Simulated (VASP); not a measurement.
Given:

```
CELL_PARAMETERS angstrom
      0.00000     7.83395     7.83395
      7.83395     0.00000     7.83395
      7.83395     7.83395     0.00000
ATOMIC_POSITIONS crystal
  Mg 0.00000 0.00000 0.00000
  Mg 0.00000 0.00000 0.33333
  Mg 0.00000 0.00000 0.66667
  Mg 0.00000 0.33333 0.00000
  Mg 0.00000 0.33333 0.33333
  Mg 0.00000 0.33333 0.66667
  Mg 0.00000 0.66667 0.00000
  Mg 0.00000 0.66667 0.33333
  Mg 0.00000 0.66667 0.66667
  Mg 0.33333 0.00000 0.00000
  Mg 0.33333 0.00000 0.33333
  Mg 0.33333 0.00000 0.66667
  Mg 0.33333 0.33333 0.00000
  Mg 0.33333 0.33333 0.33333
  Mg 0.33143 0.33782 0.66488
  Mg 0.33333 0.66667 0.00000
  Mg 0.33447 0.66528 0.33691
  Mg 0.33371 0.66748 0.66331
  Mg 0.66667 0.00000 0.00000
  Mg 0.66667 0.00000 0.33333
  Mg 0.66667 0.00000 0.66667
  Mg 0.66667 0.33333 0.00000
  Mg 0.66782 0.33336 0.33148
  Mg 0.66802 0.33424 0.66682
  Mg 0.66667 0.66667 0.00000
  Mg 0.67110 0.66339 0.33442
  Mg 0.66667 0.66667 0.66667
  S  0.16667 0.16667 0.16667
  S  0.16667 0.16667 0.50000
  S  0.16667 0.16667 0.83333
  S  0.16667 0.50000 0.16667
  S  0.16667 0.50000 0.50000
  S  0.16667 0.50000 0.83333
  S  0.16667 0.83333 0.16667
  S  0.16667 0.83333 0.50000
  S  0.16667 0.83333 0.83333
  S  0.50000 0.16667 0.16667
  S  0.50000 0.16667 0.50000
  S  0.50000 0.16667 0.83333
  S  0.50000 0.50000 0.16667
  S  0.50000 0.50000 0.83333
  S  0.50000 0.83333 0.16667
  S  0.50000 0.83333 0.50000
  S  0.50000 0.83333 0.83333
  S  0.83333 0.16667 0.16667
  S  0.83333 0.16667 0.50000
  S  0.83333 0.16667 0.83333
  S  0.83333 0.50000 0.16667
  S  0.83333 0.50000 0.50000
  S  0.83333 0.50000 0.83333
  S  0.83333 0.83333 0.16667
  S  0.83333 0.83333 0.50000
  S  0.83333 0.83333 0.83333
```
Cell charge +1.

All values below come from PBE GGA, VASP's PBE PAW potentials (set 64) (plane waves; VASP). Run with PREC = Normal, LREAL = Auto, ISYM = 0, NELECT = 209.0, EDIFF = 1E-5, 400 eV cut-off, 1×1×1 Γ-centred mesh, Gaussian smearing of 0.050 eV, potentials Mg S. The cell's moment is fixed (NUPDOWN = 1).

The cell is charged, with a uniform compensating background. The supercell is sampled at Γ alone, which is coarse: total energies, pressure and levels can be off, energies of defects by several tenths of an eV. The run has a spin-polarised start.

The ions are relaxed. Give the cell that the relaxation ends in.

```
CELL_PARAMETERS angstrom
      0.00000     7.83395     7.83395
      7.83395     0.00000     7.83395
      7.83395     7.83395     0.00000
ATOMIC_POSITIONS crystal
  Mg 0.00053 0.99977 0.99992
  Mg 0.00002 0.99996 0.33331
  Mg 0.99996 0.00007 0.66669
  Mg 0.00018 0.33336 0.99982
  Mg 0.00094 0.33294 0.33309
  Mg 0.00023 0.33319 0.66679
  Mg 0.00018 0.66677 0.99983
  Mg 0.00029 0.66686 0.33316
  Mg 0.99893 0.66709 0.66697
  Mg 0.33354 0.99994 0.00007
  Mg 0.33319 0.00080 0.33300
  Mg 0.33344 0.00008 0.66654
  Mg 0.33306 0.33323 0.00065
  Mg 0.33299 0.33316 0.33307
  Mg 0.32568 0.32610 0.67410
  Mg 0.33326 0.66667 0.00009
  Mg 0.32615 0.67406 0.32600
  Mg 0.32587 0.67443 0.67399
  Mg 0.66661 0.99997 0.00001
  Mg 0.66664 0.00002 0.33339
  Mg 0.66688 0.99948 0.66682
  Mg 0.66661 0.33351 0.99991
  Mg 0.67470 0.32544 0.32536
  Mg 0.67468 0.32548 0.67454
  Mg 0.66696 0.66694 0.99927
  Mg 0.67518 0.67409 0.32555
  Mg 0.66697 0.66696 0.66696
  S  0.16665 0.16643 0.16636
  S  0.16663 0.16637 0.50057
  S  0.16550 0.16526 0.83468
  S  0.16653 0.50059 0.16641
  S  0.17050 0.50020 0.49996
  S  0.17052 0.50031 0.82925
  S  0.16567 0.83467 0.16523
  S  0.17025 0.82983 0.49998
  S  0.16548 0.83484 0.83464
  S  0.50049 0.16666 0.16640
  S  0.49996 0.17091 0.49987
  S  0.49998 0.17088 0.82927
  S  0.50012 0.49996 0.17061
  S  0.50005 0.50006 0.82927
  S  0.50043 0.82914 0.17087
  S  0.50027 0.82932 0.49982
  S  0.49946 0.83362 0.83353
  S  0.83498 0.16506 0.16511
  S  0.82929 0.17080 0.49996
  S  0.83488 0.16505 0.83494
  S  0.82985 0.49989 0.17033
  S  0.83010 0.49974 0.50022
  S  0.83346 0.49943 0.83363
  S  0.83513 0.83476 0.16509
  S  0.83333 0.83373 0.49943
  S  0.83336 0.83368 0.83351
```
Cell charge +1. The cell ends with 1.00 μB, on the first 30 sites 0.00 0.00 0.00 0.00 0.00 0.00 0.00 0.00 0.00 0.00 0.00 0.00 0.00 0.00 0.01 0.00 0.01 0.01 0.00 0.00 0.00 0.00 0.01 0.01 0.00 0.01 0.00 0.00 0.00 0.00 μB.

How much energy does the relaxation gain?

The energy (σ→0) changes by -7.6 meV/atom, in 9 ionic steps.

```tsv
step	E(σ→0) (eV)	max force (eV/Å)	pressure (GPa)	volume (Å³)
1	-221.1151	0.858	-0.44	961.55
2	-221.3652	0.526	-0.29	961.55
3	-221.4375	0.252	-0.19	961.55
4	-221.4379	0.267	-0.18	961.55
5	-221.4802	0.175	-0.17	961.55
6	-221.5110	0.112	-0.11	961.55
7	-221.5116	0.091	-0.12	961.55
8	-221.5176	0.042	-0.10	961.55
9	-221.5191	0.025	-0.08	961.55
```

The cell is a supercell of rocksalt MgS with one sulfur vacancy, charge +1. Its lattice vectors were held fixed.
